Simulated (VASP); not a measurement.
Data:

```
GaSi62
1.0
   10.93707     0.00000     0.00000
    0.00000    10.93707     0.00000
    0.00000     0.00000    10.93707
Si Ga
62 1
Direct
  0.50000   0.00000   0.00000
  0.62500   0.12500   0.12500
  0.75000   0.25000   0.00000
  0.87500   0.37500   0.12500
  0.75000   0.00000   0.25000
  0.87500   0.12500   0.37500
  0.00000   0.00000   0.00000
  0.12500   0.12500   0.12500
  0.25000   0.25000   0.00000
  0.37500   0.37500   0.12500
  0.50000   0.50000   0.00000
  0.62500   0.62500   0.12500
  0.75000   0.75000   0.00000
  0.87500   0.87500   0.12500
  0.25000   0.00000   0.25000
  0.37500   0.12500   0.37500
  0.49677   0.24995   0.24819
  0.74818   0.49546   0.25073
  0.87500   0.62500   0.37500
  0.50000   0.00000   0.50000
  0.62500   0.12500   0.62500
  0.75230   0.24906   0.49926
  0.87500   0.37500   0.62500
  0.75000   0.00000   0.75000
  0.87500   0.12500   0.87500
  0.00000   0.50000   0.00000
  0.12500   0.62500   0.12500
  0.25000   0.75000   0.00000
  0.37500   0.87500   0.12500
  0.00000   0.25000   0.25000
  0.12500   0.37500   0.37500
  0.25000   0.50000   0.25000
  0.37500   0.62500   0.37500
  0.50000   0.75000   0.25000
  0.62500   0.87500   0.37500
  0.00000   0.00000   0.50000
  0.12500   0.12500   0.62500
  0.25000   0.25000   0.50000
  0.37500   0.37500   0.62500
  0.62500   0.62500   0.62500
  0.75000   0.75000   0.50000
  0.87500   0.87500   0.62500
  0.25000   0.00000   0.75000
  0.37500   0.12500   0.87500
  0.50000   0.25000   0.75000
  0.62500   0.37500   0.87500
  0.75000   0.50000   0.75000
  0.87500   0.62500   0.87500
  0.00000   0.75000   0.25000
  0.12500   0.87500   0.37500
  0.00000   0.50000   0.50000
  0.12500   0.62500   0.62500
  0.25000   0.75000   0.50000
  0.37500   0.87500   0.62500
  0.00000   0.25000   0.75000
  0.12500   0.37500   0.87500
  0.25000   0.50000   0.75000
  0.37500   0.62500   0.87500
  0.50000   0.75000   0.75000
  0.62500   0.87500   0.87500
  0.00000   0.75000   0.75000
  0.12500   0.87500   0.87500
  0.49972   0.50448   0.49825
```

Computed with PBE GGA, VASP's PBE PAW potentials (set 64) (plane waves; VASP 6.6.1). Settings: PREC = Normal, LREAL = Auto, ISYM = 0, EDIFF = 1E-5, 400 eV cut-off, 1×1×1 Γ-centred mesh, Gaussian smearing of 0.050 eV, potentials Si Ga. Starting moments (MAGMOM): 63*0.0476. The cell's moment is fixed (NUPDOWN = 3). This holds the defect in a high-spin state, which is probably not its ground state: the highest filled spin-up level (5.96 eV) lies above the lowest empty spin-down level (5.35 eV). The relaxed positions and energies are those of this high-spin state.

The supercell is sampled at Γ alone, which is coarse: total energies, pressure and levels can be off, energies of defects by several tenths of an eV.

Task: The ions are relaxed. Give the cell that the relaxation ends in.

Result: 
```
GaSi62
1.0
   10.93707     0.00000     0.00000
    0.00000    10.93707     0.00000
    0.00000     0.00000    10.93707
Si Ga
62 1
Direct
  0.50137   0.00074   0.00032
  0.62290   0.12786   0.12777
  0.74904   0.25116   0.00213
  0.87173   0.37744   0.12826
  0.74882   0.00217   0.25111
  0.87223   0.12786   0.37704
  0.99963   0.00053   0.00027
  0.12444   0.12539   0.12537
  0.24994   0.25012   0.00069
  0.37642   0.37395   0.12564
  0.49966   0.50045   0.00083
  0.62628   0.62289   0.12626
  0.74980   0.74979   0.00109
  0.87453   0.87579   0.12536
  0.24979   0.00051   0.25008
  0.37636   0.12572   0.37371
  0.50221   0.25559   0.25553
  0.74261   0.49592   0.25730
  0.87365   0.62287   0.37368
  0.49976   0.00099   0.50023
  0.62636   0.12580   0.62336
  0.74421   0.25585   0.49727
  0.87413   0.37391   0.62330
  0.74984   0.00057   0.75008
  0.87444   0.12542   0.87553
  0.99935   0.49884   0.00057
  0.12374   0.62454   0.12309
  0.25024   0.74982   0.99940
  0.37562   0.87638   0.12291
  0.99794   0.25113   0.25086
  0.12522   0.37440   0.37443
  0.24772   0.50025   0.24755
  0.37483   0.62529   0.36623
  0.49979   0.75224   0.24730
  0.62552   0.87479   0.37441
  0.99962   0.00068   0.49870
  0.12389   0.12319   0.62453
  0.24800   0.24773   0.50029
  0.37521   0.36708   0.62468
  0.63349   0.62526   0.62498
  0.75259   0.75221   0.50014
  0.87701   0.87631   0.62432
  0.25011   0.99927   0.74981
  0.37552   0.12321   0.87594
  0.49979   0.24776   0.75181
  0.62551   0.37446   0.87476
  0.75231   0.50026   0.75207
  0.87684   0.62446   0.87610
  0.99877   0.74980   0.25015
  0.12547   0.87403   0.37444
  0.99916   0.50041   0.50025
  0.12680   0.62373   0.62367
  0.25183   0.74832   0.49806
  0.37636   0.87341   0.62359
  0.99899   0.25015   0.74997
  0.12548   0.37443   0.87431
  0.25170   0.49793   0.74821
  0.37621   0.62370   0.87317
  0.50187   0.74826   0.74812
  0.62549   0.87402   0.87440
  0.00055   0.74979   0.74968
  0.12530   0.87446   0.87461
  0.49800   0.50266   0.50172
``` The cell ends with 3.00 μB, on the first 30 sites 0.01 0.01 0.01 0.01 0.01 0.01 0.01 0.01 0.02 0.02 0.01 0.03 0.02 0.01 0.02 0.02 0.15 0.15 0.02 0.01 0.02 0.15 0.02 0.02 0.01 0.01 0.01 0.01 0.01 0.01 μB.

Task: How much energy does the relaxation gain?

Result: The energy (σ→0) changes by -3.1 meV/atom, in 13 ionic steps.

```tsv
step	E(σ→0) (eV)	max force (eV/Å)	pressure (GPa)	volume (Å³)
1	-329.4376	0.935	0.63	1308.29
2	-329.5271	0.275	0.59	1308.29
3	-329.5346	0.221	0.58	1308.29
4	-329.5676	0.190	0.56	1308.29
5	-329.5910	0.184	0.51	1308.29
6	-329.5904	0.169	0.52	1308.29
7	-329.6103	0.127	0.48	1308.29
8	-329.6166	0.108	0.46	1308.29
9	-329.6265	0.058	0.42	1308.29
10	-329.6262	0.069	0.42	1308.29
11	-329.6308	0.030	0.41	1308.29
12	-329.6311	0.033	0.40	1308.29
13	-329.6327	0.023	0.40	1308.29
```

The cell is a supercell with a defect, built from Si (diamond): Ga_Si-vac_Si.
